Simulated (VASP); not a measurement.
# CaICl (P3m1) in VASP: vibrations by perturbation theory with LDA

Aim: the vibrations by perturbation theory of CaICl with LDA.

Program: VASP 6.6.1. These are calculated values, not measurements. Logs are shortened: lines on timing, memory, paths and dates and some standing lists are left out, and cuts for length are marked.

## Step 1: The cell of the first run

It takes space group P3m1 (No. 156, trigonal). Conventional cell: a = 4.185 Å, b = 4.185 Å, c = 6.103 Å, α = 90.00°, β = 90.00°, γ = 120.00°. Within 3.6 Å of Ca (site symmetry 3m) lie 3 Cl at 2.71 Å and 3 I at 3.05 Å. Cl (site symmetry 3m) has 3 Ca at 2.71 Å within 3.6 Å. Within 4.0 Å of I (site symmetry 3m) lie 3 Ca at 3.05 Å and 6 Cl at 3.87 to 3.92 Å.

## Step 2: Vibrations by perturbation theory, LDA

The input, INCAR:

```
PREC = Accurate
ENCUT = 520
EDIFF = 1E-8
ISMEAR = 0
SIGMA = 0.01
LREAL = False
LASPH = True
NELM = 80
ALGO = Normal
ISIF = 2
LWAVE = False
LCHARG = False
NBANDS = 19
IBRION = 8
NSW = 1
LEPSILON = True
```

The input, KPOINTS:

```
regular mesh
0
Gamma
  6 6 4
```

The input, POSCAR:

```
CaICl
1.0
    4.1848034560      0.0000000000      0.0000000000
   -2.0924017280      3.6241461027      0.0000000000
    0.0000000000      0.0000000000      6.1031426364
Ca Cl I
1 1 1
Direct
    0.0000000000      0.0000000000      0.0353665363
    0.3333333333      0.6666666667      0.2350883843
    0.6666666667      0.3333333333      0.7295450794
```

Potentials or basis: VASP PAW LDA potentials, release 64 (Ca_sv, Cl, I).

On the command line:

```
$ cat potpaw_LDA.64/Ca_sv/POTCAR potpaw_LDA.64/Cl/POTCAR potpaw_LDA.64/I/POTCAR > POTCAR
$ mpirun -np 1 vasp_std > vasp.out
```

OUTCAR:

```text
PREC = Accurate
   ENCUT = 520
   EDIFF = 1E-8
   ISMEAR = 0
   LREAL = False
   LASPH = True
   NELM = 80
   ISIF = 2
   IBRION = 8
   NSW = 1
   LEPSILON = True

 ion  position               nearest neighbor table
   1  0.000  0.000  0.035-   2 2.71   2 2.71   2 2.71   3 3.05   3 3.05   3 3.05
   2  0.333  0.667  0.235-   1 2.71   1 2.71   1 2.71
   3  0.667  0.333  0.730-   1 3.05   1 3.05   1 3.05

  LATTYP: Found a hexagonal cell.
 ALAT       =     4.1848034560
 C/A-ratio  =     1.4584060400

  Lattice vectors:

 A1 = (   4.1848034560,   0.0000000000,   0.0000000000)
 A2 = (  -2.0924017280,   3.6241461027,   0.0000000000)
 A3 = (   0.0000000000,   0.0000000000,   6.1031426364)

Analysis of symmetry for initial positions (statically):
=====================================================================
 Subroutine PRICEL returns:
 Original cell was already a primitive cell.

 Routine SETGRP: Setting up the symmetry group for a
 hexagonal supercell.

 Subroutine GETGRP returns: Found  6 space group operations
 (whereof  6 operations were pure point group operations)
 out of a pool of 24 trial point group operations.

The static configuration has the point symmetry C_3v.

Analysis of symmetry for dynamics (positions and initial velocities):
=====================================================================
 Subroutine PRICEL returns:
 Original cell was already a primitive cell.

 Routine SETGRP: Setting up the symmetry group for a
 hexagonal supercell.

 Subroutine GETGRP returns: Found  6 space group operations
 (whereof  6 operations were pure point group operations)
 out of a pool of 24 trial point group operations.

The dynamic configuration has the point symmetry C_3v.

 Subroutine INISYM returns: Found  6 space group operations
 (whereof  6 operations are pure point group operations),
 and found     1 'primitive' translations

----------------------------------------------------------------------------------------

                                     Primitive cell

  volume of cell :      92.5623

  direct lattice vectors                    reciprocal lattice vectors
     4.184803456  0.000000000  0.000000000     0.238959849  0.137963533  0.000000000
    -2.092401728  3.624146103  0.000000000     0.000000000  0.275927066  0.000000000
     0.000000000  0.000000000  6.103142636     0.000000000  0.000000000  0.163850013

  length of vectors
     4.184803456  4.184803456  6.103142636     0.275927066  0.275927066  0.163850013

  position of ions in fractional coordinates (direct lattice)
     0.000000000  0.000000000  0.035366536
     0.333333333  0.666666667  0.235088384
     0.666666667  0.333333333  0.729545079

  ion indices of the primitive-cell ions
   primitive index   ion index
                 1           1
                 2           2
                 3           3

----------------------------------------------------------------------------------------

 KPOINTS: regular mesh

Automatic generation of k-mesh.
 Grid dimensions read from file:
 generate k-points for:    6    6    4

 Generating k-lattice:

  Cartesian coordinates                     Fractional coordinates (reciprocal lattice)
     0.039826641  0.022993922  0.000000000     0.166666667  0.000000000  0.000000000
     0.000000000  0.045987844  0.000000000     0.000000000  0.166666667  0.000000000
     0.000000000  0.000000000  0.040962503     0.000000000  0.000000000  0.250000000

  Length of vectors
     0.045987844  0.045987844  0.040962503

  Shift w.r.t. Gamma in fractional coordinates (k-lattice)
     0.000000000  0.000000000  0.000000000

 Subroutine IBZKPT returns following result:
[... 649 lines left out ...]
    total drift:                               -0.000000      0.000000     -0.000304

  FREE ENERGIE OF THE ION-ELECTRON SYSTEM (eV)
  ---------------------------------------------------
  free  energy   TOTEN  =       -12.5387466864 eV

  energy  without entropy=      -12.5387466864  energy(sigma->0) =      -12.53874669

 HEAD OF MICROSCOPIC STATIC DIELECTRIC TENSOR (INDEPENDENT PARTICLE, excluding Hartree and local field effects)
 ------------------------------------------------------
           4.316351     0.000000     0.000000
          -0.000000     4.316351     0.000000
           0.000000     0.000000     4.110405
 ------------------------------------------------------

 Free energy of the ion-electron system (eV)
  ---------------------------------------------------
  ---------------------------------------------------
  free energy    TOTEN  =        -0.79762205 eV

  energy without entropy =       -0.79762205

------------------------ aborting loop because EDIFF is reached ----------------------------------------

--------------------------------------- Ionic step        2  -------------------------------------------

------------------------ aborting loop because EDIFF is reached ----------------------------------------

--------------------------------------- Ionic step        3  -------------------------------------------

------------------------ aborting loop because EDIFF is reached ----------------------------------------

 PIEZOELECTRIC TENSOR FIELD DIRECTION 3  (e Angst)
 -----------------------------------------------------------------------------
     0.01150 -0.00000  0.00000           ( -0.06096 -0.00000  0.00000)
     0.00000  0.01150  0.00000           (  0.00000 -0.06096  0.00000)
     0.00000  0.00000 -0.50314           (  0.00000  0.00000 -0.14411)

 PIEZOELECTRIC TENSOR FIELD DIRECTION 3  (C/m^2)
 -----------------------------------------------------------------------------
     0.00199 -0.00000  0.00000
     0.00000  0.00199  0.00000
     0.00000  0.00000 -0.08709

[... ionic steps 4 to 9 ...]

--------------------------------------- Ionic step       10  -------------------------------------------

------------------------ aborting loop because EDIFF is reached ----------------------------------------

[... ionic steps 11 to 11 ...]

--------------------------------------- Ionic step       12  -------------------------------------------

 Free energy of the ion-electron system (eV)
  ---------------------------------------------------
  ---------------------------------------------------
  free energy    TOTEN  =        -0.09903501 eV

  energy without entropy =       -0.09903501

------------------------ aborting loop because EDIFF is reached ----------------------------------------

 INTERNAL STRAIN TENSOR  FOR ION    3  DIRECTION 3   (eV/Angst):
 -----------------------------------------------------------------------------
     3.94813 -0.00000 -0.00000
     0.00000  3.94813  0.00000
    -0.00000  0.00000  7.41812

 MACROSCOPIC STATIC DIELECTRIC TENSOR (including local field effects in DFT)
 ------------------------------------------------------
           3.869482     0.000000     0.000000
           0.000000     3.869482     0.000000
           0.000000     0.000000     3.406476
 ------------------------------------------------------

 PIEZOELECTRIC TENSOR (including local field effects)  for field in x, y, z        (e  Angst)
          XX          YY          ZZ          XY          YZ          ZX
  --------------------------------------------------------------------------------
  x     0.00000     0.00000     0.00000    -0.07072    -0.00000     0.11648
  y    -0.07072     0.07072     0.00000     0.00000     0.11648    -0.00000
  z     0.01150     0.01150    -0.50314     0.00000     0.00000     0.00000

 PIEZOELECTRIC TENSOR (including local field effects)  for field in x, y, z        (C/m^2)
          XX          YY          ZZ          XY          YZ          ZX
  --------------------------------------------------------------------------------
  x     0.00000     0.00000     0.00000    -0.01224    -0.00000     0.02016
  y    -0.01224     0.01224     0.00000     0.00000     0.02016    -0.00000
  z     0.00199     0.00199    -0.08709     0.00000     0.00000     0.00000

 BORN EFFECTIVE CHARGES (including local field effects) (in |e|, cummulative output)
 ---------------------------------------------------------------------------------
 ion    1
    1     2.49135     0.00000     0.00000
    2     0.00000     2.49135     0.00000
    3     0.00000     0.00000     1.71453
 ion    2
    1    -1.38065     0.00000     0.00000
    2     0.00000    -1.38065     0.00000
    3     0.00000    -0.00000    -0.97988
 ion    3
    1    -1.11070     0.00000    -0.00000
    2     0.00000    -1.11070    -0.00000
    3     0.00000     0.00000    -0.73465

 INTERNAL STRAIN TENSOR FOR ION    3 for displacements in x,y,z  (eV/Angst):
          X           Y           Z          XY          YZ          ZX
  --------------------------------------------------------------------------------
  x     0.00000     0.00000     0.00000    -1.48457     0.00000     3.89351
  y    -1.48457     1.48457     0.00000     0.00000     4.15534     0.00000
  z     3.94813     3.94813     7.41812     0.00000     0.00000     0.00000

 SECOND DERIVATIVES (NOT SYMMETRIZED)
 ------------------------------------
               1X          1Y          1Z          2X          2Y          2Z          3X          3Y          3Z
  1X    -4.206912    0.000000    0.000000    2.552098    0.000000    0.000000    1.654814   -0.000000    0.000000
  1Y     0.000000   -4.206912    0.000000    0.000000    2.552098    0.000000   -0.000000    1.654814    0.000000
  1Z     0.000000    0.000000   -5.615902    0.000000    0.000000    2.276928    0.000000    0.000000    3.338974
  2X     2.559473    0.000000    0.000000   -3.101773    0.000000    0.000000    0.542301   -0.000000    0.000000
  2Y     0.000000    2.559473    0.000000    0.000000   -3.101773    0.000000    0.000000    0.542301    0.000000
  2Z     0.000000    0.000000    2.276578    0.000000    0.000000   -3.283859    0.000000    0.000000    1.007281
  3X     1.661217    0.000000    0.000000    0.539186    0.000000    0.000000   -2.200403    0.000000    0.000000
  3Y     0.000000    1.661217    0.000000   -0.000000    0.539186    0.000000    0.000000   -2.200403    0.000000
  3Z     0.000000   -0.000000    3.343944    0.000000    0.000000    1.012885    0.000000   -0.000000   -4.356829

 Eigenvectors and eigenvalues of the dynamical matrix
 ----------------------------------------------------

   1 f  =    6.773083 THz    42.556538 2PiTHz  225.925744 cm-1    28.011210 meV
             X         Y         Z           dx          dy          dz
      0.000000  0.000000  0.215847    -0.000000   -0.000000    0.840250
     -0.000000  2.416097  1.434778     0.000000    0.000000   -0.500920
      2.092402  1.208049  4.452518     0.000000    0.000000   -0.207507
[... 43 lines left out ...]
   9 f/i=    0.003807 THz     0.023918 2PiTHz    0.126979 cm-1     0.015743 meV
             X         Y         Z           dx          dy          dz
      0.000000  0.000000  0.215847    -0.102606    0.433459   -0.000000
     -0.000000  2.416097  1.434778    -0.096320    0.406906   -0.000000
      2.092402  1.208049  4.452518    -0.182359    0.770377   -0.000000

--------------------------------------------------------------------------------------------------------

 MACROSCOPIC STATIC DIELECTRIC TENSOR IONIC CONTRIBUTION
 ------------------------------------------------------
           2.902784     0.000000     0.000000
           0.000000     2.902784    -0.000000
           0.000000    -0.000000     1.090414
 ------------------------------------------------------

 ELASTIC MODULI CONTR FROM IONIC RELAXATION (kBar)
 Direction    XX          YY          ZZ          XY          YZ          ZX
 --------------------------------------------------------------------------------
 XX        -177.2004    -95.7692   -155.4589     -0.0000     85.9516      0.0000
 YY         -95.7692   -177.2004   -155.4589     -0.0000    -85.9516      0.0000
 ZZ        -155.4589   -155.4589   -239.4184     -0.0000      0.0000      0.0000
 XY          -0.0000     -0.0000     -0.0000    -40.7156     -0.0000     81.5737
 YZ          85.9516    -85.9516      0.0000     -0.0000   -196.0904      0.0000
 ZX           0.0000      0.0000      0.0000     81.5737      0.0000   -175.1501
 --------------------------------------------------------------------------------

 PIEZOELECTRIC TENSOR IONIC CONTR  for field in x, y, z        (C/m^2)
          XX          YY          ZZ          XY          YZ          ZX
  --------------------------------------------------------------------------------
  x    -0.00000     0.00000     0.00000    -0.06045     0.00000    -0.04937
  y    -0.06045     0.06045    -0.00000    -0.00000    -0.06299     0.00000
  z     0.12111     0.12111    -0.09335     0.00000    -0.00000    -0.00000
```

It took 44 min on 1 thread of AMD EPYC 7R43 (Zen 3), shared host; peak memory 0.51 GiB.

What came out:

| Property | Result |
| --- | --- |
| Electronic dielectric tensor (diagonal) | 3.87, 3.87, 3.41 |
| Born charges (mean of the diagonal) | Ca +2.23; Cl -1.25; I -0.99 e |
| Highest phonon frequency at Γ, LO-TO splitting left out | 226 cm⁻¹ |

Phonon frequencies in cm⁻¹ (negative: imaginary):
```tsv
q point	frequencies
(0.000, 0.000, 0.000)	0 0 0 110 110 147 212 212 226
```

Electronic dielectric tensor:
```
3.87 0.00 0.00
0.00 3.87 0.00
0.00 0.00 3.41
```

Born effective charge tensors (e):
atom 1, Ca
```
2.49 0.00 0.00
0.00 2.49 0.00
0.00 0.00 1.71
```
atom 2, Cl
```
-1.38  0.00  0.00
 0.00 -1.38  0.00
 0.00  0.00 -0.98
```
atom 3, I
```
-1.11  0.00  0.00
 0.00 -1.11  0.00
 0.00  0.00 -0.73
```

Caveat: spin-orbit coupling is left out, which moves the levels of the heavy elements.
